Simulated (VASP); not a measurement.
# TiCl₃F: constrained RPA: interaction by frequency

TiCl₃F, molecule in box, 5 atoms in the cell. PBE, constrained RPA for the effective Coulomb interaction; PAW potentials F_GW, Ti_sv_GW, Cl_GW (PBE set).

Empty bands asked for: 150; Cutoff of the response function (eV): 80.

## Input

INCAR.step1:
```
  ALGO = Normal
  EDIFF = 1E-7
  ENCUT = 420
  GGA = PE
  ISMEAR = -1
  LASPH = True
  LCHARG = False
  LWAVE = True
  NELM = 150
  PREC = Accurate
  SIGMA = 0.02
```

INCAR.step2, as INCAR.step1 but for:
```
- ALGO = Normal
- NELM = 150
+ ALGO = Exact
+ LOPTICS = True
+ NBANDS = 170
+ NELM = 1
```

INCAR.step3:
```
  ALGO = CRPA
  ENCUT = 420
  ENCUTGW = 80
  GGA = PE
  ISMEAR = -1
  LASPH = True
  LCHARG = False
  LOCALIZED_BASIS = BLOCH
  LWAVE = False
  NBANDS = 172
  NCRPA_BANDS = 20 21 22
  NTARGET_STATES = 20 21 22
  OMEGAMAX = 0.01
  PREC = Accurate
  PRECFOCK = Fast
  SIGMA = 0.02
```

INCAR.step4, as INCAR.step3 but for:
```
- OMEGAMAX = 0.01
+ OMEGAMAX = 2
```

INCAR.step5 to INCAR.step11 change the same tag again: OMEGAMAX = 5, 8, 12, 16, 20, 30, 50.

KPOINTS:
```
k-points
0
Gamma
  1 1 1
```

POSCAR:
```
TiCl3F
1.0
    8.3300000000      0.0000000000      0.0000000000
    0.0000000000      8.9200000000      0.0000000000
    0.0000000000      0.0000000000      8.6100000000
F Ti Cl
1 1 3
Direct
    0.3651080400      0.4793105400      0.6808826900
    0.4805942400      0.4727746800      0.5138676000
    0.6697058800      0.3085706300      0.5430546000
    0.3302941200      0.4102074100      0.3191173100
    0.5850480100      0.6914293700      0.4721719100
```

Commands (each step's output is kept before the next begins):
```
cat potpaw_PBE.64/F_GW/POTCAR potpaw_PBE.64/Ti_sv_GW/POTCAR potpaw_PBE.64/Cl_GW/POTCAR > POTCAR
cp INCAR.step1 INCAR
mpirun -np 4 vasp_std > vasp.out
cp INCAR.step2 INCAR
mpirun -np 4 vasp_std > vasp.out
cp INCAR.step3 INCAR
mpirun -np 4 vasp_std > vasp.out
rm WFULL*.tmp
cp INCAR.step4 INCAR
mpirun -np 4 vasp_std > vasp.out
rm WFULL*.tmp
cp INCAR.step5 INCAR
mpirun -np 4 vasp_std > vasp.out
rm WFULL*.tmp
cp INCAR.step6 INCAR
mpirun -np 4 vasp_std > vasp.out
rm WFULL*.tmp
cp INCAR.step7 INCAR
mpirun -np 4 vasp_std > vasp.out
rm WFULL*.tmp
cp INCAR.step8 INCAR
mpirun -np 4 vasp_std > vasp.out
rm WFULL*.tmp
cp INCAR.step9 INCAR
mpirun -np 4 vasp_std > vasp.out
rm WFULL*.tmp
cp INCAR.step10 INCAR
mpirun -np 4 vasp_std > vasp.out
rm WFULL*.tmp
cp INCAR.step11 INCAR
mpirun -np 4 vasp_std > vasp.out
```

## Result

- Smallest screened Coulomb mean in the table (eV): 5.44
- Largest (eV): 13.99

Interaction by frequency:

| omega (eV) | Number of target states | Screened Coulomb mean (eV) | Screened exchange between states (eV) | Bare exchange between states (eV) | Im U (eV) |
|---|---|---|---|---|---|
| 0.01 | 3 | 6.26 | 0.26 | 0.41 | -0.00 |
| 2 | 3 | 6.17 | 0.26 | 0.41 | -0.01 |
| 5 | 3 | 5.60 | 0.22 | 0.41 | -0.31 |
| 8 | 3 | 5.44 | 0.44 | 0.41 | -1.41 |
| 12 | 3 | 6.41 | 0.30 | 0.41 | -4.41 |
| 16 | 3 | 7.60 | 0.35 | 0.41 | -5.75 |
| 20 | 3 | 11.13 | 0.33 | 0.41 | -6.80 |
| 30 | 3 | 13.99 | 0.52 | 0.41 | -2.69 |
| 50 | 3 | 10.22 | 0.43 | 0.41 | -1.54 |

Target levels:

| Band | Energy (eV) | Occupation |
|---|---|---|
| 20 | -6.94 | 1.00 |
| 21 | -3.09 | 0.00 |
| 22 | -3.08 | 0.00 |

Limits: the cutoff lies under the usual one of these potentials, so the numbers hold a basis-set error; from about 8 eV on the imaginary part is large: these frequencies lie among the system's own excitations; the molecule sits in a small periodic box, whose images bear on all the integrals, and no larger one was tried; the means run over equal and unlike pairs of target states, whose integrals can move in opposite directions.

VASP 6.6.1 took 3040 s on 4 cores (Intel Xeon 6975P-C (Granite Rapids)), a shared host.
